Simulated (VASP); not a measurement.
LaBrCl: single point with PBE+D3(BJ)

Slab: LaBrCl, a slab with vacuum.

```xyz
3
Lattice="3.9587 0.0000 0.0000 -1.9794 3.4284 0.0000 0.0000 0.0000 32.0000" Properties=species:S:1:pos:R:3 pbc="T T T"
La    0.0000    0.0000   16.0697
Cl    0.0000    2.2856   17.8499
Br    0.0000    2.2856   14.0804
```

The cell was built by a generator and needn't be a form met in nature.

The cell isn't the ideal one: biaxial strain -0.020, atoms relaxed.

```json
{
 "Program": "VASP 6.6.1",
 "Task": "single point",
 "Functional": "PBE",
 "Dispersion": "D3(BJ)",
 "Potentials or basis": "VASP PAW PBE potentials, release 64 (La, Cl, Br)",
 "Cutoff": "520 eV",
 "k mesh": "9 × 9 × 1",
 "Occupations": "gaussian, width 0.02 eV",
 "Spin": "collinear spin, typed start",
 "Starting moments": "[0.36, 0.0, 0.0] μB"
}
```

- Largest force: 0.011 eV/Å
- Band gap on the k mesh: 0.55 eV, indirect (least direct gap 1.01 eV)
- Net moment: 1.00 μB per cell
- Site moments: La +0.42; Cl +0.01; Br +0.01 μB
- Valence electrons inside the program's atomic spheres: La 8.52; Cl 5.14; Br 4.89
- Dispersion energy per atom: -0.195 eV

Forces in eV/Å, atoms in the order of the input:
```
La   0.000  0.000 -0.002
Cl   0.000  0.000 -0.009
Br   0.000  0.000  0.011
```

Levels at points of the mesh, in eV from the valence-band top:
Spin up:
```tsv
k point	band 10	band 11	band 12	band 13	band 14	band 15	band 16	band 17
(0.00, 0.00, 0.00)	-4.18	-3.64	-3.64	-0.27	0.95	1.31	1.31	1.53
```
Spin down:
| k point | band 8 | band 9 | band 10 | band 11 | band 12 | band 13 | band 14 | band 15 | band 16 | band 17 |
| --- | --- | --- | --- | --- | --- | --- | --- | --- | --- | --- |
| (0.00, 0.00, 0.00) | -4.63 | -4.63 | -4.13 | -3.58 | -3.58 | 0.85 | 1.19 | 1.54 | 1.54 | 1.62 |

It took 13 min on 1 thread of Intel(R) Xeon(R) Platinum 8488C (Sapphire Rapids) (shared host), peak memory 0.82 GiB.

Caveat: spin-orbit coupling is left out, which moves the levels of the heavy elements.
